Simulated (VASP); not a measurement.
These are PBE GGA + U (Dudarev), VASP's PBE PAW potentials (set 64) (plane waves; VASP) values and carry that method's errors.

Input for VASP

**POSCAR**
```
FeBiO3
1.0
  2.7940600000   1.6131510000   4.6357400000
 -2.7940600000   1.6131510000   4.6357400000
  0.0000000000  -3.2263030000   4.6357400000
Fe Bi O
2 2 6
Cartesian
 -0.0000000000  -0.0000002233   3.1060385148
  0.0000000000  -0.0000007233  10.0596485148
 -0.0000000000  -0.0000004989   6.9387709963
  0.0000000000  -0.0000009989  13.8923809963
 -2.3712628408   0.0864967229   6.2798515484
  1.1107226718  -2.0968229492   6.2798515484
  1.2605401690   2.0103248716   6.2798515484
  1.5335198310   0.3971733716   8.5977215484
 -0.4227971592  -1.5266547771   8.5977215484
 -1.1107226718   1.1294795508   8.5977215484
```

### INCAR
```
SYSTEM = FeBiO3
PREC = Accurate
ENCUT = 400
EDIFF = 1E-6
NELM = 100
ALGO = Normal
LREAL = .FALSE.
LASPH = .TRUE.
ISMEAR = -1
SIGMA = 0.05
GGA = PE
LMAXMIX = 4
LWAVE = .FALSE.
LCHARG = .FALSE.
ISIF = 2
ISPIN = 2
LORBIT = 11
LDAU = .TRUE.
LDAUTYPE = 2
LDAUL = 2 -1 -1
LDAUU = 5.3 0 0
LDAUJ = 0 0 0
```

File KPOINTS:
```
Automatic mesh
0
Gamma
3 3 3
0 0 0
```

POTCAR, in this order: Fe Bi_d O (PBE.64 set). Program: vasp_std. The INCAR's line for the spin-polarised start is left out here.

The run wrote:

OSZICAR:
```
       N       E                     dE             d eps       ncg     rms          rms(c)
DAV:   1     0.102447872209E+04    0.10245E+04   -0.33143E+04  1277   0.160E+03
DAV:   2     0.114511492088E+03   -0.90997E+03   -0.84898E+03  1335   0.485E+02
DAV:   3    -0.659258608570E+02   -0.18044E+03   -0.17063E+03  1481   0.225E+02
DAV:   4    -0.787677503972E+02   -0.12842E+02   -0.12683E+02  1491   0.639E+01
DAV:   5    -0.792584459083E+02   -0.49070E+00   -0.49014E+00  1744   0.125E+01    0.394E+01
DAV:   6    -0.602098237271E+02    0.19049E+02   -0.94051E+01  2066   0.125E+02    0.561E+01
DAV:   7    -0.621814575145E+02   -0.19716E+01   -0.19069E+01  1530   0.329E+01    0.273E+01
DAV:   8    -0.619517279632E+02    0.22973E+00   -0.26355E+00  1867   0.984E+00    0.189E+01
DAV:   9    -0.618655673194E+02    0.86161E-01   -0.78311E-01  1573   0.126E+01    0.887E+00
DAV:  10    -0.619071258430E+02   -0.41559E-01   -0.12128E-01  1486   0.436E+00    0.215E+00
DAV:  11    -0.618944872238E+02    0.12639E-01   -0.40909E-02  1655   0.238E+00    0.140E+00
DAV:  12    -0.618909065463E+02    0.35807E-02   -0.42007E-02  1897   0.220E+00    0.459E-01
DAV:  13    -0.618919970613E+02   -0.10905E-02   -0.75274E-03  1505   0.431E-01    0.911E-02
DAV:  14    -0.618921172370E+02   -0.12018E-03   -0.59147E-04  1691   0.203E-01    0.577E-02
DAV:  15    -0.618921655175E+02   -0.48281E-04   -0.16667E-04  1666   0.105E-01    0.556E-02
DAV:  16    -0.618921635996E+02    0.19179E-05   -0.18490E-05  1470   0.571E-02    0.116E-02
DAV:  17    -0.618921610045E+02    0.25951E-05   -0.75325E-06  1463   0.299E-02    0.933E-03
DAV:  18    -0.618921599800E+02    0.10244E-05   -0.13274E-06   800   0.889E-03    0.629E-03
DAV:  19    -0.618921599182E+02    0.61887E-07   -0.68548E-07   741   0.834E-03
   1 F= -.61892160E+02 E0= -.61892160E+02  d E =-.182676E-08  mag=    10.0000
```

**OUTCAR**
```
------------------------ aborting loop because EDIFF is reached ----------------------------------------
  FORCE on cell =-STRESS in cart. coord.  units (eV):
  Direction    XX          YY          ZZ          XY          YZ          ZX
  --------------------------------------------------------------------------------------
  Total       -0.3356751     -0.3356751     -0.2812622      0.0000000      0.0000000      0.0000000
  in kB       -4.2899133     -4.2899135     -3.5945184      0.0000000      0.0000003      0.0000000
  external PRESSURE =      -4.0581151 kB  Pullay stress =       0.0000000 kB
  volume of cell :      125.37
      direct lattice vectors                 reciprocal lattice vectors
     2.794060000  1.613151000  4.635740000     0.178951060  0.103317440  0.071905104
    -2.794060000  1.613151000  4.635740000    -0.178951060  0.103317440  0.071905104
     0.000000000 -3.226303000  4.635740000     0.000000000 -0.206634881  0.071905082
  FREE ENERGIE OF THE ION-ELECTRON SYSTEM (eV)
  ---------------------------------------------------
  free  energy   TOTEN  =       -61.8921599182 eV

  energy  without entropy=      -61.8921599163  energy(sigma->0) =      -61.89215992

 total charge

# of ion       s       p       d       tot
------------------------------------------
    1        0.380   0.537   5.800   6.717
    2        0.380   0.537   5.800   6.717
    3        1.653   0.859  10.029  12.541
    4        1.653   0.859  10.029  12.541
    5        1.595   3.455   0.000   5.049
    6        1.595   3.455   0.000   5.049
    7        1.595   3.455   0.000   5.049
    8        1.595   3.455   0.000   5.049
    9        1.595   3.455   0.000   5.049
   10        1.595   3.455   0.000   5.049
--------------------------------------------------
tot         13.634  23.519  31.658  68.811

 magnetization (x)

# of ion       s       p       d       tot
------------------------------------------
    1        0.026   0.044   4.315   4.385
    2        0.026   0.044   4.315   4.385
    3        0.005   0.011   0.001   0.017
    4        0.005   0.011   0.001   0.017
    5        0.010   0.166   0.000   0.176
    6        0.010   0.166   0.000   0.176
    7        0.010   0.166   0.000   0.176
    8        0.010   0.166   0.000   0.176
    9        0.010   0.166   0.000   0.176
   10        0.010   0.166   0.000   0.176
--------------------------------------------------
tot          0.120   1.105   8.633   9.858
```
(Selected blocks of OUTCAR.)

At this cut-off the stress carries a Pulay error, which pulls relaxed volumes low. The run starts with both Fe moments parallel (4 μB each) and ends ferromagnetic. This is not the ground state: real BiFeO3 is essentially a G-type antiferromagnet, with neighbouring Fe moments opposed. Other spin orders were not tried in this run.

The structure comes from a computed database's FeBiO3 entry; how it stands against other phases isn't given here. The cell was not relaxed at this level. The k-mesh is coarse (spacing up to 0.46 per Å, 2π included), so the numbers may not be converged in it.
